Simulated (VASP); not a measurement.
# H4C2O3 in VASP: notebook, part 2 of 2

VASP 6.6.1. The steps go on from the part before.

### Step 4. Single point, PBE+D3(BJ)

File INCAR:

```
  ALGO = Normal
  EDIFF = 1E-6
  ENCUT = 520
  GGA = PE
  ISIF = 2
  ISMEAR = -1
  IVDW = 12
  LASPH = T
  LCHARG = T
  LELF = T
  LREAL = Auto
  LVHAR = T
  LWAVE = F
  NBANDS = 64
  NELM = 80
  PREC = Accurate
  SIGMA = 0.05
```

File KPOINTS:

```
k-points
0
Gamma
  1 1 1
```

File POSCAR:

```
H4C2O3
1.0
    6.9437670000      0.0000000000      0.0000000000
    0.0000000000      6.9437670000      0.0000000000
    0.0000000000      0.0000000000      6.9437670000
O C H
9 6 12
Direct
    0.4453778475      0.6002073514      0.5253920530
    0.1640320016      0.5325495513      0.3641971282
    0.4279377462      0.7567074183      0.9400373025
    0.1912506569      0.9130490698      0.7988315276
    0.8186766635      0.9860929953      0.5330247976
    0.7787415678      0.7669324158      0.7882176922
    0.7227633070      0.3781520895      0.2951135889
    0.8873713649      0.2315745906      0.7982986756
    0.3967875074      0.0104122157      0.4639700612
    0.3148147108      0.4797972052      0.4468179880
    0.2416843768      0.7994651894      0.9228996307
    0.8626153499      0.8138089887      0.6310551607
    0.7153177807      0.4649781595      0.1339762697
    1.0573799495      0.2638049347      0.8362751803
    0.4849961123     -0.0040323934      0.3048057344
    0.3617776921      0.7279622142      0.5341481072
    0.3475058999      0.3234987580      0.4782850577
    0.5307781785      0.7813194193      0.8312490900
    0.1616845727      0.7395409437      1.0418120308
    0.7387632678      1.0478030153      0.6276564291
    0.9586871218      0.7341260155      0.5524090886
    0.8338845471      0.5064542056      0.0429881936
    0.5788212652      0.4787603040      0.0680466381
    1.1444508435      0.2440606086      0.9871731007
    1.1600187622      0.3242764338      0.7225760887
    0.5027674460      0.0996289190      0.1896088967
    0.5980327393     -0.1274380318      0.2721289467
```

Launch:

```
> cat potpaw_PBE.64/O/POTCAR potpaw_PBE.64/C/POTCAR potpaw_PBE.64/H/POTCAR > POTCAR
> mpirun -np 1 vasp_gam > vasp.out
```

It took 30 s on 1 thread of Intel Xeon 6975P-C (Granite Rapids), shared host; peak memory 0.36 GiB.

It converged, with:

| Property | Result |
| --- | --- |
| Free energy | -156.2581 eV |
| Pressure | -2.9 GPa |
| Largest force | 5.488 eV/Å |
| Dispersion energy per atom | -0.046 eV |

Forces on the atoms (eV/Å):
```
O   -2.271  1.549  0.177
O    1.578 -0.242  0.720
O    1.282 -1.193  0.087
O   -1.160 -0.100 -0.410
O    1.163 -3.193  0.883
O    1.419  0.681 -2.932
O    0.473  1.729 -2.743
O    1.479  0.557  1.181
O    0.974 -0.165 -3.158
C   -1.150 -0.469 -0.266
C    2.176  1.423 -0.974
C   -3.991  2.742  2.583
C    0.118 -2.813  3.433
C    0.751  0.068  0.346
C    1.396 -1.673  2.429
H    1.817 -0.989 -0.364
H    0.167  0.510 -0.510
H   -1.224  0.151  1.193
H   -0.740 -0.415  0.457
H   -0.654  1.147  0.406
H    1.923 -1.753 -1.264
H    1.089  0.484  0.108
H   -1.584  0.457 -0.768
H   -1.744  0.071 -1.515
H   -0.686 -0.393  0.446
H   -0.937  1.047 -0.211
H   -1.664  0.785  0.666
```

Stress tensor (GPa, compression positive):
```
-2.16 -0.46  1.16
-0.46 -1.38  2.11
 1.16  2.11 -5.03
```

Levels at points of the mesh, in eV from the Fermi level:
```tsv
k point	band 42	band 43	band 44	band 45	band 46	band 47	band 48	band 49
(0.00, 0.00, 0.00)	-2.29	-2.12	-1.70	-1.27	1.26	1.80	1.98	2.13
```

Caveat: the k points lie up to 0.90 Å⁻¹ apart.

### Step 5. Single point, PBE+D3(BJ)

File INCAR:

```
SYSTEM = H4C2O3
PREC = Accurate
ENCUT = 520
EDIFF = 1E-6
ISMEAR = -1
SIGMA = 0.05
LREAL = Auto
LASPH = .True.
NELM = 80
ALGO = Normal
ISIF = 2
LWAVE = .False.
LCHARG = .False.
GGA = PE
IVDW = 12
NBANDS = 64
```

File KPOINTS:

```
Automatic mesh
0
Gamma
  1 1 1
  0 0 0
```

File POSCAR:

```
H4C2O3
1.0
    6.9437670000      0.0000000000      0.0000000000
    0.0000000000      6.9437670000      0.0000000000
    0.0000000000      0.0000000000      6.9437670000
O C H
9 6 12
Direct
    0.3947569093      0.5980327393      0.5030698755
    0.1454829922      0.5259105036      0.3271279120
    0.3977812044      0.7258452077      1.0338192511
    0.2469120868      0.9081957963      0.8123976510
    0.9117673447      0.9257511089      0.5493271880
    0.7170747521      0.8052401528      0.7831051935
    0.7552960806      0.3825877222      0.2825843667
    0.8828061195      0.2741307420      0.7744355477
    0.3552250529     -0.0473950235      0.3825589194
    0.2852630280      0.4803012543      0.4112897221
    0.2588076472      0.8275623304      0.9681200420
    0.8086820886      0.7875408262      0.6393503699
    0.7605093892      0.5275090596      0.1873766790
    1.0598713926      0.2853638378      0.7704895628
    0.5249312081     -0.0076759488      0.3486868151
    0.3215545683      0.7385040425      0.4889420973
    0.3240892156      0.3175653791      0.4405389755
    0.4951203000      0.7281494324      0.9342335363
    0.1525684834      0.8476522902      1.0811422676
    0.9070004797      1.0391189681      0.6548030773
    0.8092437433      0.6591523016      0.5605170796
    0.6669146589      0.6448661080      0.2441182142
    0.8412436650      0.5812262998      0.0494400230
    1.1455021460      0.3706345561      0.8674830247
    1.1673058730      0.2090219905      0.6851756403
    0.5984503800      0.1117260991      0.3986164858
    0.6450101220     -0.1255370464      0.2844709507
```

Potentials or basis: VASP PAW PBE potentials, release 64 (O, C, H).

Launch:

```
> cat potpaw_PBE.64/O/POTCAR potpaw_PBE.64/C/POTCAR potpaw_PBE.64/H/POTCAR > POTCAR
> mpirun -np 1 vasp_gam > vasp.out
```

OUTCAR:

```text
SYSTEM = H4C2O3
   PREC = Accurate
   ENCUT = 520
   EDIFF = 1E-6
   ISMEAR = -1
   LREAL = Auto
   LASPH = .True.
   NELM = 80
   ISIF = 2
   GGA = PE
   IVDW = 12
 IVDW          = 12

 ion  position               nearest neighbor table
   1  0.395  0.598  0.503-  16 1.10  10 1.29
   2  0.145  0.526  0.327-  10 1.18
   3  0.398  0.726  0.034-  18 0.97  11 1.28
   4  0.247  0.908  0.812-  11 1.22
   5  0.912  0.926  0.549-  20 1.08  12 1.35
   6  0.717  0.805  0.783-  12 1.19
   7  0.755  0.383  0.283-  13 1.20
   8  0.883  0.274  0.774-  14 1.23
   9  0.355  0.953  0.383-  15 1.23
  10  0.285  0.480  0.411-   2 1.18  17 1.18   1 1.29
  11  0.259  0.828  0.968-  19 1.09   4 1.22   3 1.28
  12  0.809  0.788  0.639-  21 1.05   6 1.19   5 1.35
  13  0.761  0.528  0.187-  22 1.11  23 1.17   7 1.20
  14  0.060  0.285  0.770-  24 1.08  25 1.09   8 1.23
  15  0.525  0.992  0.349-  26 1.03   9 1.23  27 1.25
  16  0.322  0.739  0.489-   1 1.10
  17  0.324  0.318  0.441-  10 1.18
  18  0.495  0.728  0.934-   3 0.97
  19  0.153  0.848  0.081-  11 1.09
  20  0.907  0.039  0.655-   5 1.08
  21  0.809  0.659  0.561-  12 1.05
  22  0.667  0.645  0.244-  13 1.11
  23  0.841  0.581  0.049-  13 1.17
  24  0.146  0.371  0.867-  14 1.08
  25  0.167  0.209  0.685-  14 1.09
  26  0.598  0.112  0.399-  15 1.03
  27  0.645  0.874  0.284-  15 1.25

  LATTYP: Found a simple cubic cell.
 ALAT       =     6.9437670000

  Lattice vectors:

 A1 = (   6.9437670000,   0.0000000000,   0.0000000000)
 A2 = (   0.0000000000,   6.9437670000,   0.0000000000)
 A3 = (   0.0000000000,   0.0000000000,   6.9437670000)

Analysis of symmetry for initial positions (statically):
=====================================================================
 Subroutine PRICEL returns:
 Original cell was already a primitive cell.

 Routine SETGRP: Setting up the symmetry group for a
 simple cubic supercell.

 Subroutine GETGRP returns: Found  1 space group operations
 (whereof  1 operations were pure point group operations)
[... 166 lines left out ...]
   LORBIT       =      0    0 simple, 1 ext, 2 COOP (PROOUT), +10 PAW based schemes
   GGA     = PE    functional components
   LHFCALC =     F    Hartree Fock is set to
   AEXX    =    0.0000 exact exchange contribution
   IVDW    =    12    specifies the selected vdW correction
   LEPSILON=     F    determine dielectric tensor
   LRPA    =     F    only Hartree local field effects (RPA)
 non-spin polarized calculation
  energy-cutoff  :      520.00
  volume of cell :      334.80
 maximum number of plane-waves:      4523
 NGX is ok and might be reduce to    50
   NGX = 25   NGY = 25   NGZ = 25

 number of electron      89.9999975 magnetization

 Free energy of the ion-electron system (eV)
  ---------------------------------------------------
  ext. energy  EPLUGINS =         0.00000000
  ---------------------------------------------------
  free energy    TOTEN  =      -154.99593095 eV

  energy without entropy =     -154.99593095  energy(sigma->0) =     -154.99593095

 E-fermi :  -0.8011     XC(G=0):  -6.9217

 val. band max:       -1.9990223805   @ k =   0.0000   0.0000   0.0000
 cond. band min:       0.4535027804   @ k =   0.0000   0.0000   0.0000
 fundamental gap:      2.4525251608
 Fermi energy:        -0.8010558852

 k-point     1 :       0.0000    0.0000    0.0000
  band No.  band energies     occupation
      1     -24.9688      2.00000
      2     -24.3697      2.00000
      3     -24.2330      2.00000
      4     -23.3192      2.00000
      5     -23.2406      2.00000
      6     -22.8592      2.00000
[... 49 lines left out ...]
     56       5.5861      0.00000
     57       5.6211      0.00000
 [bands above 57 left out]

------------------------ aborting loop because EDIFF is reached ----------------------------------------

 Edisp (eV)   -1.26964

 E8    (eV) :    -0.2985

  FORCE on cell =-STRESS in cart. coord.  units (eV):
  Direction    XX          YY          ZZ          XY          YZ          ZX
  --------------------------------------------------------------------------------------
  -------------------------------------------------------------------------------------
  Total       5.88415     4.66838     5.73274     1.28650     3.46426     4.99638
  in kB      28.15845    22.34040    27.43387     6.15653    16.57814    23.91004
  external pressure =       25.98 kB  Pullay stress =        0.00 kB

 VOLUME and BASIS-vectors are now :
 -----------------------------------------------------------------------------
  energy-cutoff  :      520.00
  volume of cell :      334.80
      direct lattice vectors                 reciprocal lattice vectors
     6.943767000  0.000000000  0.000000000     0.144014049  0.000000000  0.000000000
     0.000000000  6.943767000  0.000000000     0.000000000  0.144014049  0.000000000
     0.000000000  0.000000000  6.943767000     0.000000000  0.000000000  0.144014049

 POSITION                                       TOTAL-FORCE (eV/Angst)
 -----------------------------------------------------------------------------------
      2.74110      4.15260      3.49320         0.307891      3.259518      1.333258
      1.01020      3.65180      2.27150        -3.500989      0.781559     -2.486981
      2.76210      5.04010      0.23483         1.470931     -1.501240      0.518608
      1.71450      6.30630      5.64110         0.252330     -0.044948     -0.632290
      6.33110      6.42820      3.81440        -0.425091      1.277784      2.515821
      4.97920      5.59140      5.43770        -1.358172      0.686677      2.887927
[... 19 lines left out ...]
      4.15550      0.77580      2.76790         0.794157      2.630550      0.591297
      4.47880      6.07207      1.97530        -2.175960      1.607230      0.550713
 -----------------------------------------------------------------------------------
    total drift:                               -0.000558      0.011200     -0.013870

  FREE ENERGIE OF THE ION-ELECTRON SYSTEM (eV)
  ---------------------------------------------------
  free  energy   TOTEN  =      -156.2655670342 eV

  energy  without entropy=     -156.2655670340  energy(sigma->0) =     -156.26556703
```

Wall time 27 s (1 thread of Intel Xeon 6975P-C (Granite Rapids), shared host); peak memory 0.35 GiB.

What came out:

* Free energy: -156.2656 eV
* Pressure: 2.6 GPa
* Largest force: 4.463 eV/Å
* Dispersion energy per atom: -0.047 eV

Forces on the atoms (eV/Å):
```
O    0.308  3.260  1.333
O   -3.501  0.782 -2.487
O    1.471 -1.501  0.519
O    0.252 -0.045 -0.632
O   -0.425  1.278  2.516
O   -1.358  0.687  2.888
O    0.664 -1.338 -0.566
O    0.915 -0.491 -0.477
O    0.716  0.980 -0.179
C    1.650 -3.782  1.702
C   -2.293  1.848  0.298
C    1.233  0.862 -2.125
C   -0.454  2.103 -0.272
C    0.023  0.034  0.455
C    0.486 -4.240 -0.587
H    1.679 -2.043 -0.128
H    0.054  1.442 -0.558
H    1.364 -0.241 -0.888
H   -0.715 -0.062  0.339
H   -0.101 -1.043 -1.909
H    0.214 -1.855 -1.165
H    0.084  0.240 -0.285
H   -0.214 -1.490  0.995
H   -0.089  1.263  1.173
H   -0.581 -0.886 -1.102
H    0.794  2.631  0.591
H   -2.176  1.607  0.551
```

Stress tensor (GPa, compression positive):
```
2.82 0.62 2.39
0.62 2.23 1.66
2.39 1.66 2.74
```

Levels at points of the mesh, in eV from the Fermi level:
```csv
k point,band 42,band 43,band 44,band 45,band 46,band 47,band 48,band 49
"(0.00, 0.00, 0.00)",-2.29,-2.18,-1.81,-1.20,1.25,1.49,2.16,3.05
```

Caveat: the k points lie up to 0.90 Å⁻¹ apart; the atoms stand as in a frame of molecular dynamics.

### Step 6. Single point, PBE+D3(BJ)

File INCAR:

```
  PREC = Accurate
  ENCUT = 520
  EDIFF = 1E-7
  ISMEAR = -1
  SIGMA = 0.05
  LREAL = Auto
  LASPH = True
  NELM = 100
  ALGO = Normal
  ISIF = 2
  LWAVE = False
  LCHARG = False
  GGA = PE
  IVDW = 12
  NBANDS = 64
```

File KPOINTS:

```
Automatic mesh
0
Gamma
  1 1 1
```

File POSCAR:

```
H4C2O3
1.0
    6.9437670000      0.0000000000      0.0000000000
    0.0000000000      6.9437670000      0.0000000000
    0.0000000000      0.0000000000      6.9437670000
O C H
9 6 12
Direct
    0.3505733991      0.5803478141      0.5055469171
    0.1463758793      0.4966900531      0.2604782102
    0.4277217251      0.6874078580      1.0348849551
    0.2662243707      0.9256791018      0.8639978847
    0.9107304436      0.8486459871      0.5997609079
    0.6669290603      0.8425109886      0.8030367378
    0.7434581258      0.3484995968      0.2591820837
    0.9257655103      0.2469696924      0.7000234887
    0.3546922009      0.0489215724      0.3705625491
    0.2760317274      0.4597072454      0.3735580413
    0.2806833812      0.8133049395      0.9971964785
    0.7701871333      0.7705903726      0.6784213814
    0.8090565251      0.4882220270      0.1735513303
    1.0450523469      0.3730971964      0.7490746737
    0.5237214901      0.0737063902      0.4079485962
    0.3482547729      0.7150873582      0.4890861113
    0.3270415036      0.3062170721      0.4162150026
    0.5532443701      0.7183276743      0.9548419467
    0.1797727372      0.8051681458      1.1140494778
    0.9605161003      0.9882100019      0.6354763920
    0.7370639021      0.6235808316      0.6251217819
    0.8878754140      0.6052190403      0.2291263517
    0.7874112135      0.4863786472      0.0058181676
    1.0476878040      0.5184793787      0.6912098289
    1.1843139322      0.3569676229      0.8577476750
    0.5705980630      0.1947934025      0.5063101916
    0.6429363197      0.0264121766      0.3241036170
```

Potentials or basis: VASP PAW PBE potentials, release 64 (O, C, H).

Launch:

```
> cat potpaw_PBE.64/O/POTCAR potpaw_PBE.64/C/POTCAR potpaw_PBE.64/H/POTCAR > POTCAR
> mpirun -np 1 vasp_gam > vasp.out
```

Run time: 26 s. Hardware: 1 thread of Intel Xeon 6975P-C (Granite Rapids), shared host; peak memory 0.34 GiB.

It converged, with:

| Item | Value |
| --- | --- |
| Free energy | -156.3894 eV |
| Pressure | 0.5 GPa |
| Largest force | 5.800 eV/Å |
| Dispersion energy per atom | -0.047 eV |

Forces in eV/Å, atoms in the order of the input:
```
O    1.162 -1.954  0.504
O    1.401 -0.115  0.046
O    0.608  0.574 -0.387
O   -0.011  0.090 -0.607
O    4.493  2.808 -2.360
O    0.059  0.279  0.683
O    0.408  0.990  0.238
O    1.759  1.505  0.509
O   -0.673 -1.286  0.041
C   -0.772 -1.050  1.138
C    1.493 -0.357  0.137
C   -2.928 -1.412  1.672
C   -1.907 -2.466 -2.535
C    1.061 -1.861  1.102
C    0.180  2.515  0.671
H   -0.735  2.122 -0.739
H   -0.711  1.587 -0.855
H   -1.803  0.242 -0.027
H   -0.829 -0.194  0.595
H   -1.285 -1.501  0.376
H    0.251 -0.002 -0.169
H    0.378  1.338  1.031
H    0.352  0.311  1.171
H   -0.622  0.560 -0.330
H   -2.100 -0.555 -1.378
H   -0.204 -0.704  0.217
H    0.975 -1.464 -0.746
```

Stress tensor (GPa, compression positive):
```
 1.36 -0.72 -3.04
-0.72 -0.43 -0.75
-3.04 -0.75  0.43
```

Levels at points of the mesh, in eV from the Fermi level:
```tsv
k point	band 42	band 43	band 44	band 45	band 46	band 47	band 48	band 49
(0.00, 0.00, 0.00)	-1.85	-1.67	-1.28	-1.22	1.48	1.92	2.50	3.16
```

Caveat: the k points lie up to 0.90 Å⁻¹ apart; the atoms stand as in a frame of molecular dynamics.

### Step 7. Overview

| cell | pressure (GPa) | largest force (eV/Å) |
| --- | --- | --- |
| as given, atomic positions A | 0.0 | 4.88 |
| as given, atomic positions B | 3.5 | 3.77 |
| as given, atomic positions C | -2.9 | 5.49 |
| as given, atomic positions D | 2.6 | 4.46 |
| as given, atomic positions E | 0.5 | 5.80 |

Alike in all rows: task single point; level PBE+D3(BJ); potentials or basis VASP PAW PBE potentials, release 64 (O, C, H); no spin polarisation; k mesh 1 × 1 × 1; cutoff (eV) 520; smearing fermi-dirac 0.05 eV.

Caveats: all runs use coarse meshes; the atoms stand as in a frame of molecular dynamics (at least some runs).

Absolute energies hang on the potentials; compare differences alone.
